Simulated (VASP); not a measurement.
Calculation: PBEsol GGA, VASP's PBE PAW potentials (set 64) (plane waves; VASP).

A VASP calculation is set up with these files.

**INCAR**
```
# general
SYSTEM  = ScRu
PREC    = Accurate
ENCUT   = 300
LREAL   = .FALSE.
LASPH   = .TRUE.

# electronic loop
EDIFF   = 1E-6
NELM    = 100
ALGO    = Normal
LMAXMIX = 4

# smearing
ISMEAR  = -1
SIGMA   = 0.1

# functional
GGA     = PS

# ions
ISIF    = 2

# output
LWAVE   = .FALSE.
LCHARG  = .FALSE.
```

KPOINTS:
```
Automatic mesh
0
Gamma
14 14 14
0 0 0
```

### POSCAR
```
ScRu
1
    3.1985300000     0.0000000000     0.0000000000
    0.0000000000     3.1985300000     0.0000000000
    0.0000000000     0.0000000000     3.1985300000
Sc Ru
1 1
Direct
  0.5000000000   0.5000000000   0.5000000000
  0.0000000000   0.0000000000   0.0000000000
```

POTCAR, in this order: Sc_sv Ru_pv (PBE.64 set). Program: vasp_std.

What VASP printed:

OUTCAR:
```
 ion  position               nearest neighbor table
   1  0.500  0.500  0.500-   2 2.77   2 2.77   2 2.77   2 2.77   2 2.77   2 2.77   2 2.77   2 2.77
  LATTYP: Found a simple cubic cell.
 ALAT       =     3.1985300000
 Subroutine PRICEL returns:
 Original cell was already a primitive cell.
 Subroutine GETGRP returns: Found 48 space group operations
The static configuration has the point symmetry O_h .
The dynamic configuration has the point symmetry O_h .
 Subroutine INISYM returns: Found 48 space group operations
 Subroutine IBZKPT returns following result:
 Found    120 irreducible k-points:

 Following reciprocal coordinates:
            Coordinates               Weight
  0.000000  0.000000  0.000000      1.000000
  0.071429  0.000000  0.000000      6.000000
  0.142857  0.000000  0.000000      6.000000
  0.214286  0.000000  0.000000      6.000000
  0.285714  0.000000  0.000000      6.000000
  0.357143  0.000000  0.000000      6.000000
  0.428571  0.000000  0.000000      6.000000
  0.500000  0.000000  0.000000      3.000000
  0.071429  0.071429  0.000000     12.000000
  0.142857  0.071429  0.000000     24.000000
...
```

**OSZICAR**
```
       N       E                     dE             d eps       ncg     rms          rms(c)
DAV:   1     0.196499082133E+03    0.19650E+03   -0.11004E+04  4360   0.112E+03
DAV:   2    -0.103952876156E+02   -0.20689E+03   -0.20537E+03  4352   0.467E+02
DAV:   3    -0.189319024762E+02   -0.85366E+01   -0.79805E+01  6008   0.842E+01
DAV:   4    -0.190242922058E+02   -0.92390E-01   -0.92145E-01  4568   0.933E+00
DAV:   5    -0.190266741699E+02   -0.23820E-02   -0.23817E-02  5944   0.135E+00    0.115E+01
DAV:   6    -0.179759564442E+02    0.10507E+01   -0.27527E+00  5160   0.214E+01    0.502E+00
DAV:   7    -0.178907561923E+02    0.85200E-01   -0.19294E+00  3880   0.989E+00    0.260E+00
DAV:   8    -0.177807896181E+02    0.10997E+00   -0.73959E-01  5792   0.644E+00    0.792E-01
DAV:   9    -0.177764385749E+02    0.43510E-02   -0.22659E-02  4680   0.205E+00    0.250E-01
DAV:  10    -0.177757677958E+02    0.67078E-03   -0.72429E-03  5288   0.946E-01    0.721E-02
DAV:  11    -0.177757418236E+02    0.25972E-04   -0.87286E-04  5360   0.286E-01    0.361E-02
DAV:  12    -0.177757228205E+02    0.19003E-04   -0.14594E-04  5488   0.118E-01    0.294E-03
DAV:  13    -0.177757226450E+02    0.17546E-06   -0.16780E-06  3912   0.117E-02
   1 F= -.17775723E+02 E0= -.17745021E+02  d E =-.614033E-01
```

OUTCAR:
```
------------------------ aborting loop because EDIFF is reached ----------------------------------------
  FORCE on cell =-STRESS in cart. coord.  units (eV):
  Direction    XX          YY          ZZ          XY          YZ          ZX
  --------------------------------------------------------------------------------------
  Total       -0.9192056     -0.9192056     -0.9192056      0.0000000     -0.0000000      0.0000000
  in kB      -45.0061598    -45.0061598    -45.0061598      0.0000000     -0.0000000      0.0000000
  external PRESSURE =     -45.0061598 kB  Pullay stress =       0.0000000 kB
  volume of cell :       32.72
      direct lattice vectors                 reciprocal lattice vectors
     3.198530000  0.000000000  0.000000000     0.312643621  0.000000000  0.000000000
     0.000000000  3.198530000  0.000000000     0.000000000  0.312643621  0.000000000
     0.000000000  0.000000000  3.198530000     0.000000000  0.000000000  0.312643621
 POSITION                                       TOTAL-FORCE (eV/Angst)
 -----------------------------------------------------------------------------------
      1.59926      1.59926      1.59926         0.000000      0.000000      0.000000
      0.00000      0.00000      0.00000         0.000000      0.000000      0.000000
 -----------------------------------------------------------------------------------
    total drift:                                0.000000     -0.000000     -0.000000
  FREE ENERGIE OF THE ION-ELECTRON SYSTEM (eV)
  ---------------------------------------------------
  free  energy   TOTEN  =       -17.7757226450 eV

  energy  without entropy=      -17.7143193171  energy(sigma->0) =      -17.74502098
```
(Selected blocks of OUTCAR.)

At this cut-off the stress carries a Pulay error, which pulls relaxed volumes low.

The structure comes from a computed database's ScRu entry; how it stands against other phases isn't given here. The cell was not relaxed at this level. The run is one of a series of settings (GGA = PS, POTCAR Sc_sv Ru_pv (PBE.64 set) against the base run), some of them coarse on purpose. The electron count is odd and the run is not spin-polarised, which forces a metal.
